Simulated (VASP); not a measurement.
# MnI: structure and properties in VASP

Wanted: the relaxed cell of MnI and its properties. The steps: relaxing cell and atoms (r2SCAN + U), second relaxation, density, ELF and potential (r2SCAN + U), bands along the symmetry lines (r2SCAN + U), density of states (r2SCAN + U), bands along the symmetry lines (HSE06 + U) and a single point (r2SCAN + U), changed input. The cell is invented: it takes the structure of COD entry 9004456, CuI (space group 216 there), with some of its atoms replaced by other elements, volume scaled by an estimate. It may not be a known or stable phase. Left out of this account: 2 further runs (core levels: core levels are not valid at this level; relaxation: a spoilt try).

Calculated with VASP 6.6.1; r2SCAN, DFT+U (Mn d 6 eV), spin-polarised from a ferromagnetic start (one magnetic atom a cell); plane waves and PAW (I, Mn_pv), in the first sound run; inputs show where later runs differ.

Most raw output is cut from this account.

## (1) The starting structure

Before any relaxation, the start is as follows. It takes space group F-43m (No. 216, cubic). The conventional cell has a = 6.086 Å, b = 6.086 Å, c = 6.086 Å, α = 90.00°, β = 90.00°, γ = 90.00°. I has 4 Mn at 2.64 Å nearest. Nearest to Mn lie 4 I at 2.64 Å. It derives from CuI. it takes the structure of COD entry 9004456, CuI (space group 216 there), with some of its atoms replaced by other elements, volume scaled by an estimate. Farther neighbours and most contacts between anions are not listed.

Coordinates:

```cif
data_structure
_symmetry_space_group_name_H-M 'F-43m'
_symmetry_Int_Tables_number 216
_cell_length_a 6.0862
_cell_length_b 6.0862
_cell_length_c 6.0862
_cell_angle_alpha 90.000
_cell_angle_beta 90.000
_cell_angle_gamma 90.000
_cell_volume 225.44
loop_
_atom_site_label
_atom_site_type_symbol
_atom_site_symmetry_multiplicity
_atom_site_Wyckoff_symbol
_atom_site_fract_x
_atom_site_fract_y
_atom_site_fract_z
_atom_site_occupancy
I1 I 4 a 0.00000 0.00000 0.00000 1
Mn1 Mn 4 d 0.25000 0.25000 0.75000 1
```

## (2) Relaxing cell and atoms (r2SCAN + U)

The start need not lie at this functional's minimum. ISIF = 3 frees volume, shape and positions, and EDIFFG sets the threshold on forces and stress at which the search stops. r2SCAN adds the kinetic-energy density, costs more than a GGA and is run with LASPH. A Hubbard U penalises fractional filling of the localised shell, which semilocal functionals favour.

INCAR

```
SYSTEM = MnI
PREC = Accurate
ENCUT = 400
EDIFF = 1E-06
NELM = 100
ISMEAR = -1
SIGMA = 0.05
LREAL = .FALSE.
ALGO = Normal
METAGGA = R2SCAN
LASPH = .TRUE.
ISPIN = 2
MAGMOM = 0 4
LDAU = .TRUE.
LDAUTYPE = 2
LDAUL = -1 2
LDAUU = 0 6
LDAUJ = 0 0
LDAUPRINT = 1
LMAXMIX = 4
LORBIT = 11
LWAVE = .FALSE.
LCHARG = .FALSE.
IBRION = 2
NSW = 60
ISIF = 3
EDIFFG = -0.01
```

POSCAR

```
MnI
1.0
    0.0000000000      3.0430870000      3.0430870000
    3.0430870000      0.0000000000      3.0430870000
    3.0430870000      3.0430870000      0.0000000000
I Mn
1 1
Direct
    0.0000000000      0.0000000000      0.0000000000
    0.2500000000      0.2500000000      0.2500000000
```

KPOINTS

```
Automatic mesh
0
Gamma
6 6 6
0 0 0
```

Potentials, in the order of the species: I and Mn_pv (PBE family, release 64).

Launch:

```sh
$ mpirun -np 1 vasp_std
```

It took 14 min on 1 MPI rank of AMD EPYC 7R43, shared host; peak memory 0.15 GiB.

The cell holds one magnetic atom, so no antiferromagnetic order fits into it. The k-mesh is coarse for a metal. The PAW data sets were made with PBE, which is usual practice but a small mismatch for other functionals. After so large a change of volume the plane waves of the start cell no longer fit, so the final stress carries a basis-set error. The run keeps the 24 symmetry operations of its start, so it cannot find a distortion of lower symmetry.

Step by step:

```
step  energy less that of the first step (eV)  largest force (eV/Å)  pressure (GPa)  volume (Å³)
   1                                   0.0000                0.0000           10.28        56.36
   2                                  -0.6030                0.0000            4.23        72.44
   3                                  -1.0046                0.0000            0.56        93.77
   4                                  -1.0059                0.0000           -0.46        98.65
   5                                  -1.0092                0.0000            0.00        96.35
```

```
     cell as run  before  after   change
           a (Å)   4.304  5.146  +19.6 %
           b (Å)   4.304  5.146  +19.6 %
           c (Å)   4.304  5.146  +19.6 %
volume (Å³/atom)   28.18  48.18  +71.0 %
```

The relaxed structure:

```
I Mn
1.0
     0.00000    3.63867    3.63867
     3.63867    0.00000    3.63867
     3.63867    3.63867    0.00000
I Mn
1 1
Cartesian
  0.0000 0.0000 0.0000
  1.8193 1.8193 1.8193
```

Numbers from this step:

```
electrons                                         : 20
bands                                             : 16
irreducible k-points                              : 16
symmetry operations                               : 24
free energy (TOTEN)                               : -37.63 eV
energy at zero smearing                           : -37.63 eV
Fermi energy                                      : 2.873 eV
pressure                                          : 0.001015 GPa
moment of the cell, from the last line of the log : -5.984 μB
metallic                                          : yes
SCF cycles over all ionic steps                   : 93
```

Spin moment in the PAW sphere by atom:

```
atom  spin moment in the PAW sphere (μB)
  I1                               -0.15
 Mn2                               -5.03
```

It ends with forces that vanish by symmetry and a pressure of 0.00 GPa.

## (3) Second relaxation

A relaxation keeps the plane waves of the cell it began with, so it is repeated from the new cell, on a basis made for it. The mesh changes with the cell too.

INCAR is that of step 2.

POSCAR

```
MnI
1.0
    0.0000000000      3.6386650177      3.6386650177
    3.6386650177      0.0000000000      3.6386650177
    3.6386650177      3.6386650177      0.0000000000
I Mn
1 1
Direct
    0.0000000000      0.0000000000      0.0000000000
    0.2500000000      0.2500000000      0.2500000000
```

KPOINTS

```
Automatic mesh
0
Gamma
5 5 5
0 0 0
```

Launch:

```sh
$ mpirun -np 1 vasp_std
```

Run time: 8.4 min. Hardware: 1 MPI rank; peak memory 0.23 GiB.

Relaxation path:

```
step  energy less that of the first step (eV)  largest force (eV/Å)  pressure (GPa)  volume (Å³)
   1                                   0.0000                0.0000            0.41        96.35
   2                                  -0.0031                0.0000            0.18        98.06
   3                                  -0.0039                0.0000            0.01        99.43
```

```
conventional cell, symmetrised  before  after  change
                         a (Å)   7.277  7.354  +1.1 %
                         b (Å)   7.277  7.354  +1.1 %
                         c (Å)   7.277  7.354  +1.1 %
              volume (Å³/atom)   48.18  49.72  +3.2 %
```

The relaxed structure:

```cif
data_structure
_symmetry_space_group_name_H-M 'P 1'
_symmetry_Int_Tables_number 1
_cell_length_a 5.2001
_cell_length_b 5.2001
_cell_length_c 5.2001
_cell_angle_alpha 60.000
_cell_angle_beta 60.000
_cell_angle_gamma 60.000
_cell_volume 99.43
loop_
_atom_site_label
_atom_site_type_symbol
_atom_site_fract_x
_atom_site_fract_y
_atom_site_fract_z
_atom_site_occupancy
I1 I 0.00000 0.00000 0.00000 1
Mn2 Mn 0.25000 0.25000 0.25000 1
```

This step gave:

* irreducible k-points: 10
* free energy (TOTEN): -37.69 eV
* energy at zero smearing: -37.69 eV
* Fermi energy: 2.547 eV
* pressure: 0.007361 GPa
* moment of the cell, from the last line of the log: 5.984 μB
* SCF cycles over all ionic steps: 39

Spin moment in the PAW sphere by atom:

```
atom  spin moment in the PAW sphere (μB)
  I1                                0.15
 Mn2                                5.04
```

It ends with forces that vanish by symmetry and a pressure of 0.01 GPa.

## (4) Density, ELF and potential (r2SCAN + U)

The relaxed cell gets a fresh self-consistent run, on a basis set for its own volume, to fix the density and to check the remaining stress.

Changes to INCAR since step 3:

```diff
@@ -22,6 +22,5 @@
 LWAVE = .FALSE.
-LCHARG = .FALSE.
-IBRION = 2
-NSW = 60
-ISIF = 3
-EDIFFG = -0.01
+LCHARG = .TRUE.
+ISIF = 2
+LELF = .TRUE.
+LVHAR = .TRUE.
```

POSCAR

```
MnI
1.0
    0.0000000000      3.6770304868      3.6770304868
    3.6770304868      0.0000000000      3.6770304868
    3.6770304868      3.6770304868      0.0000000000
I Mn
1 1
Direct
    0.0000000000      0.0000000000      0.0000000000
    0.2500000000      0.2500000000      0.2500000000
```

KPOINTS is that of step 3.

Launch:

```sh
$ mpirun -np 1 vasp_std
```

Wall time 2.6 min (1 MPI rank); peak memory 0.22 GiB.

With spin, VASP writes an ELF for each channel.

Numbers from this step:

| Quantity | Value |
| --- | --- |
| SCF cycles | 17 |
| free energy (TOTEN) | -37.70 eV |
| energy at zero smearing | -37.70 eV |
| Fermi energy | 2.548 eV |
| pressure | 0.01834 GPa |

Valence electrons inside each PAW sphere by angular momentum. Sphere charges, by row:

```
atom  s (e)  p (e)  d (e)  tot (e)
  I1  1.513  2.816  0.015    4.343
 Mn2  0.396  6.047  4.748    11.19
```

Spin density in the ac plane of the cell as run, not the conventional one, at fractional y = 0.000, with atoms of I within 0.2 Å of it.

Values in e/Å³, 14 rows by 14 columns, each cell a mean:
```
-0.01  0.01  0.03  0.02  0.01  0.00  0.01  0.01  0.01  0.00  0.01  0.02  0.03  0.02
 0.02  0.02  0.03  0.03  0.01  0.01  0.00  0.00  0.00  0.00  0.00  0.01  0.03  0.03
 0.02  0.01  0.01  0.02  0.01  0.01  0.00  0.00  0.00  0.00  0.00  0.00  0.01  0.02
 0.00  0.00  0.00  0.00  0.01  0.00  0.00  0.00  0.00  0.00  0.00  0.00  0.00  0.01
 0.00  0.00  0.00  0.00  0.00  0.00  0.00  0.00  0.00  0.00  0.00  0.00  0.00  0.00
 0.01  0.02  0.02  0.02  0.02  0.01  0.01  0.00  0.00  0.00  0.00  0.00  0.00  0.01
 0.02  0.03  0.05  0.06  0.05  0.04  0.02  0.01  0.00  0.00  0.00  0.00  0.00  0.01
 0.02  0.03  0.07  0.10  0.11  0.08  0.04  0.02  0.01  0.00  0.00  0.00  0.00  0.01
 0.01  0.03  0.06  0.12  0.16  0.13  0.08  0.04  0.01  0.00  0.00  0.01  0.01  0.00
 0.00  0.01  0.04  0.09  0.15  0.16  0.11  0.05  0.02  0.00  0.01  0.01  0.01  0.01
 0.01  0.00  0.02  0.05  0.09  0.12  0.10  0.06  0.02  0.00  0.00  0.02  0.03  0.02
 0.02  0.00  0.00  0.02  0.04  0.06  0.07  0.05  0.02  0.00  0.00  0.01  0.03  0.03
 0.01  0.01  0.00  0.00  0.01  0.03  0.03  0.03  0.02  0.00  0.00  0.01  0.02  0.01
-0.02  0.01  0.02  0.01  0.00  0.01  0.02  0.02  0.01  0.00  0.00  0.02  0.02 -0.01
```
Columns run along a (5.2 Å), rows up along c (5.2 Å). Atoms in or near the plane, at fractional coordinates: I at (0.00, 0.00).

ELF of up spins in the ac plane of the cell as run, not the conventional one, at fractional y = 0.000, with atoms of I within 0.2 Å of it. It is the smooth field of the valence electrons, not physical close to the nuclei.

Ten even steps from '0' (0.01) to '9' (0.88), each cell a mean:
```
67997310026998
99999510014899
99998620001589
88887520000146
34443210000012
11222110000000
12222221000000
13322332112211
12333332125653
42223322237897
85222322248999
99522332248999
89952232148997
58984111138996
```
Columns run along a (5.2 Å), rows up along c (5.2 Å). Atoms in or near the plane, at fractional coordinates: I at (0.00, 0.00).

Electrostatic potential energy in the ac plane of the cell as run, not the conventional one, at fractional y = 0.000, with atoms of I within 0.2 Å of it. With pseudopotentials it is smooth inside the atoms' cores, unlike the true potential.

Ten even steps from '_' (-88 eV) to '@' (3 eV), each cell a mean:
```
____--%%@@@@@@@@@@@@@@%%==__
....--##@@@@@@@@@@@@@@@@%%==
##++**%%@@@@@@@@@@@@@@@@@@%%
@@@@@@@@@@@@@@@@@@@@@@@@@@@@
@@@@@@@@@@@@@@@@@@@@@@@@@@@@
@@@@@@@@@@@@@@@@@@@@@@@@@@@@
@@@@@@@@@@@@@@@@@@@@@@@@@@@@
@@@@@@@@@@@@@@@@@@@@@@@@@@@@
@@@@@@@@@@@@@@@@@@@@@@@@@@@@
@@@@@@@@@@@@@@@@@@@@@@@@@@@@
@@@@@@@@@@@@@@@@@@@@@@%%##%%
++%%@@@@@@@@@@@@@@@@@@**----
__==%%@@@@@@@@@@@@@@@@++..__
____++@@@@@@@@@@@@@@@@##..__
```
Columns run along a (5.2 Å; values clipped at the 3rd and 97th percentile), rows up along c (5.2 Å). Atoms in or near the plane, at fractional coordinates: I at (0.00, 0.00).

In this run the pressure is 0.02 GPa, small enough to go on.

## (5) Bands along the symmetry lines (r2SCAN + U)

This step: r2SCAN, DFT+U (Mn d 6 eV), spin-polarised from a ferromagnetic start; plane waves and PAW (I, Mn_pv); invented cell (VASP 6.6.1).

Levels along the symmetry lines show where the bands peak and cross; KPOINTS_OPT computes them in the converged potential.

Changes to INCAR since step 4:

```diff
@@ -12,3 +12,3 @@
 ISPIN = 2
-MAGMOM = 0 4
+MAGMOM = 0.149 5.036
 LDAU = .TRUE.
@@ -22,5 +22,2 @@
 LWAVE = .FALSE.
-LCHARG = .TRUE.
-ISIF = 2
-LELF = .TRUE.
-LVHAR = .TRUE.
+LCHARG = .FALSE.
```

POSCAR is that of step 4.

KPOINTS is that of step 4.

KPOINTS_OPT

```
Line mode
16
Line-mode
Reciprocal
  0.00000000   0.00000000   0.00000000 GAMMA
  0.50000000   0.00000000   0.50000000 X

  0.50000000   0.00000000   0.50000000 X
  0.50000000   0.25000000   0.75000000 W

  0.50000000   0.25000000   0.75000000 W
  0.37500000   0.37500000   0.75000000 K

  0.37500000   0.37500000   0.75000000 K
  0.00000000   0.00000000   0.00000000 GAMMA

  0.00000000   0.00000000   0.00000000 GAMMA
  0.50000000   0.50000000   0.50000000 L

  0.50000000   0.50000000   0.50000000 L
  0.62500000   0.25000000   0.62500000 U

  0.62500000   0.25000000   0.62500000 U
  0.50000000   0.25000000   0.75000000 W

  0.50000000   0.25000000   0.75000000 W
  0.50000000   0.50000000   0.50000000 L

  0.50000000   0.50000000   0.50000000 L
  0.37500000   0.37500000   0.75000000 K

  0.62500000   0.25000000   0.62500000 U
  0.50000000   0.00000000   0.50000000 X
```

Launch:

```sh
$ mpirun -np 1 vasp_std
```

The job ended after 18 min (1 MPI rank; peak memory 0.23 GiB).

Spin-orbit coupling is off here; with elements this heavy it splits and shifts levels by tenths of an eV or more.

Numbers from this step:

- SCF cycles: 19
- bands: 17
- pressure: 0.01731 GPa

Spin up. The electronic bands at the labelled points (eV, zero at the Fermi level; v1 is the highest filled band, c1 the lowest empty one):

```
          point     v4     v3     v2     v1    c1    c2
              Γ  -3.78  -3.78  -3.78  -2.62  2.22  2.22
0.47 of the way  -4.95  -4.12  -4.12  -1.14  1.22  3.01
              X  -5.72  -4.48  -4.48  -0.32  0.55  4.35
0.47 of the way  -5.68  -4.57  -4.52  -0.18  0.89  3.61
              W  -5.63  -4.67  -4.56   0.01  1.74  2.38
0.47 of the way  -5.64  -4.71  -4.46  -0.08  1.47  2.80
              K  -5.65  -4.75  -4.35  -0.21  1.31  3.47
0.47 of the way  -5.25  -4.34  -3.96  -0.97  1.91  2.53
              Γ  -3.78  -3.78  -3.78  -2.62  2.22  2.22
0.47 of the way  -4.93  -3.91  -3.91  -1.57  1.97  2.49
              L  -5.76  -4.06  -4.06  -1.15  2.60  2.60
0.47 of the way  -5.69  -4.44  -4.16  -0.66  2.08  2.78
              U  -5.65  -4.75  -4.35  -0.21  1.31  3.47
0.47 of the way  -5.64  -4.72  -4.44  -0.10  1.44  2.89
              W  -5.63  -4.67  -4.56   0.01  1.74  2.38
0.53 of the way  -5.67  -4.50  -4.21  -0.54  2.07  2.51
              L  -5.76  -4.06  -4.06  -1.15  2.60  2.60
0.53 of the way  -5.68  -4.51  -4.18  -0.56  1.97  2.81
              K  -5.65  -4.75  -4.35  -0.21  1.31  3.47
      jump to U  -5.65  -4.75  -4.35  -0.21  1.31  3.47
0.47 of the way  -5.69  -4.60  -4.44  -0.24  0.79  4.05
              X  -5.72  -4.48  -4.48  -0.32  0.55  4.35
```

Of the projections kept (I, Mn), the largest for each band there; the rest of the weight can lie on other orbitals:

```
point      v4      v3      v2       v1       c1       c2
    Γ  I 0.89  I 0.89  I 0.89  Mn 0.75  Mn 0.77  Mn 0.77
    X  I 0.68  I 0.92  I 0.92  Mn 0.57  Mn 0.69   I 0.85
    W  I 0.70  I 0.89  I 0.92   I 0.51   I 0.61  Mn 0.74
    K  I 0.70  I 0.90  I 0.91  Mn 0.53  Mn 0.51  Mn 0.53
    Γ  I 0.89  I 0.89  I 0.89  Mn 0.75  Mn 0.77  Mn 0.77
    L  I 0.76  I 0.90  I 0.90  Mn 0.65  Mn 0.69  Mn 0.69
```

Spin down. The electronic bands at the labelled points (eV, zero at the Fermi level; # counts the bands kept):

```
          point     #1     #2     #3     #4    #5    #6    #7
              Γ  -4.02  -4.02  -4.02  -0.34  2.93  2.93  3.62
0.47 of the way  -4.61  -4.17  -4.17   0.90  2.51  2.60  3.09
              X  -5.10  -4.35  -4.35   1.27  1.60  3.19  3.19
0.47 of the way  -5.03  -4.44  -4.37   1.47  1.83  3.04  3.20
              W  -4.90  -4.61  -4.39   1.76  2.41  2.55  3.23
0.47 of the way  -4.93  -4.59  -4.34   1.70  2.17  2.78  3.21
              K  -4.96  -4.60  -4.28   1.60  2.06  3.00  3.10
0.47 of the way  -4.78  -4.31  -4.08   1.25  2.52  2.71  2.80
              Γ  -4.02  -4.02  -4.02  -0.34  2.93  2.93  3.62
0.47 of the way  -4.60  -4.07  -4.07   0.57  2.82  2.82  2.93
              L  -5.14  -4.13  -4.13   1.13  2.80  2.80  2.83
0.47 of the way  -5.05  -4.36  -4.18   1.58  2.31  2.85  2.86
              U  -4.96  -4.60  -4.28   1.60  2.06  3.00  3.10
0.47 of the way  -4.94  -4.59  -4.33   1.69  2.14  2.81  3.20
              W  -4.90  -4.61  -4.39   1.76  2.41  2.55  3.23
0.53 of the way  -5.03  -4.41  -4.20   1.70  2.23  2.71  3.01
              L  -5.14  -4.13  -4.13   1.13  2.80  2.80  2.83
0.53 of the way  -5.03  -4.42  -4.19   1.66  2.25  2.85  2.87
              K  -4.96  -4.60  -4.28   1.60  2.06  3.00  3.10
      jump to U  -4.96  -4.60  -4.28   1.60  2.06  3.00  3.10
0.47 of the way  -5.05  -4.44  -4.33   1.39  1.76  3.12  3.18
              X  -5.10  -4.35  -4.35   1.27  1.60  3.19  3.19
```

Of the projections kept (I, Mn), the largest for each band there; the rest of the weight can lie on other orbitals:

```
point      #1      #2      #3       #4       #5       #6       #7
    Γ  I 0.96  I 0.96  I 0.95  Mn 0.60  Mn 0.97  Mn 0.97  Mn 0.91
    X  I 0.89  I 0.96  I 0.96  Mn 0.77  Mn 0.81  Mn 0.99  Mn 0.99
    W  I 0.89  I 0.96  I 0.96  Mn 0.85  Mn 0.68  Mn 0.92  Mn 0.99
    K  I 0.89  I 0.96  I 0.96  Mn 0.82  Mn 0.78  Mn 0.98  Mn 0.85
    Γ  I 0.96  I 0.96  I 0.95  Mn 0.60  Mn 0.97  Mn 0.97  Mn 0.91
    L  I 0.91  I 0.96  I 0.96  Mn 0.67  Mn 0.94  Mn 0.94  Mn 0.89
```

There is no gap at this level.

## (6) Density of states (r2SCAN + U)

Here the states are counted by energy and projected on the atoms. The mesh is finer than in the run before.

Changes to INCAR since step 5:

```diff
@@ -5,3 +5,3 @@
 NELM = 100
-ISMEAR = -1
+ISMEAR = -5
 SIGMA = 0.05
@@ -23 +23,2 @@
 LCHARG = .FALSE.
+NEDOS = 2001
```

POSCAR is that of step 5.

KPOINTS

```
Automatic mesh
0
Gamma
7 7 7
0 0 0
```

Launch:

```sh
$ mpirun -np 1 vasp_std
```

It took 4.9 min on 1 MPI rank; peak memory 0.23 GiB.

With tetrahedra the forces and stress of a metal are not exact derivatives of the energy.

This step gave:

```yaml
scf_cycles: 16
irreducible_k_points: 20
free_energy_toten: -37.69 eV
fermi_energy: 2.463 eV
pressure: 0.03961 GPa
moment_of_the_cell_from_the_last_line_of_the_log: 5.997 μB
dos_at_the_fermi_level: 0.3080 states/eV/cell
```

(Part 1 of 2 ends here.)

[Lines on the potential files, build, host, timing and source positions are cut from VASP's logs without a mark.]

[Logs are printed without paths, hosts, clocks, repeated set-up lines and the standing remarks that a program may print on its own settings, such as how far it seeks lower states.]

[Hosts, paths, dates, database ids (printed as entryN), source tags and the programs' standing remarks are cut or masked in the printed files.]

[A measured line is paired with the nearest computed mode of its activity, which favours agreement.]

[In band tables of VASP the shares of atoms and orbitals are scaled to a sum of 1 inside the atoms' spheres.]
